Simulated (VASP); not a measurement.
All values below come from PBE GGA, VASP's PBE PAW potentials (set 64) (plane waves; VASP 6.6.1).

VASP input:

### INCAR
```
ALGO  =  Normal
EDIFF  =  1E-6
EDIFFG  =  -0.01
ENCUT  =  480
GGA  =  PE
IBRION  =  2
ISIF  =  3
ISMEAR  =  1
LASPH  =  T
LCHARG  =  F
LMAXMIX  =  4
LREAL  =  F
LWAVE  =  F
NELM  =  100
NSW  =  60
PREC  =  Accurate
SIGMA  =  0.1
SYSTEM  =  Cd
```

### POSCAR
```
Cd
1
    1.5225657873    -2.6371616176     0.0000000000
    1.5225657873     2.6371616176     0.0000000000
   -0.0000000000     0.0000000000     5.6719774197
Cd
2
Direct
  0.3333330000   0.6666670000   0.2500000000
  0.6666670000   0.3333330000   0.7500000000
```

KPOINTS:
```
Automatic mesh
0
Gamma
12 12 6
0 0 0
```

POTCAR, in this order: Cd (PBE.64 set). Program: vasp_std.

### Question
Estimate the energy per atom (σ→0), volume per atom, band gap (on the k-mesh).

### Answer

```
Quantity                                                    Result
------------------------  ----------------------------------------
energy per atom (σ→0)                               -0.750 eV/atom
band gap (on the k-mesh)  none (metal, semimetal or under 0.01 eV)
volume per atom                                     23.12 Å^3/atom
```

OSZICAR:
```
...
   7 F= -.15009834E+01 E0= -.15007919E+01  d E =-.286314E-03
       N       E                     dE             d eps       ncg     rms          rms(c)
DAV:   1    -0.150150243368E+01   -0.51997E-03   -0.10057E-02  2432   0.131E+00    0.167E-01
DAV:   2    -0.150102255511E+01    0.47988E-03   -0.13481E-03  2440   0.495E-01    0.480E-02
DAV:   3    -0.150099432078E+01    0.28234E-04   -0.62590E-05  2608   0.892E-02    0.400E-02
DAV:   4    -0.150099251791E+01    0.18029E-05   -0.60910E-06  2480   0.190E-02    0.315E-03
DAV:   5    -0.150099260015E+01   -0.82241E-07   -0.14728E-07  1248   0.406E-03
   8 F= -.15009926E+01 E0= -.15008032E+01  d E =-.295532E-03
```

The compound is Cd in the hcp structure. This run relaxes it. Symmetry was kept, so distortions that lower it aren't found. The start is the result of an earlier pass.
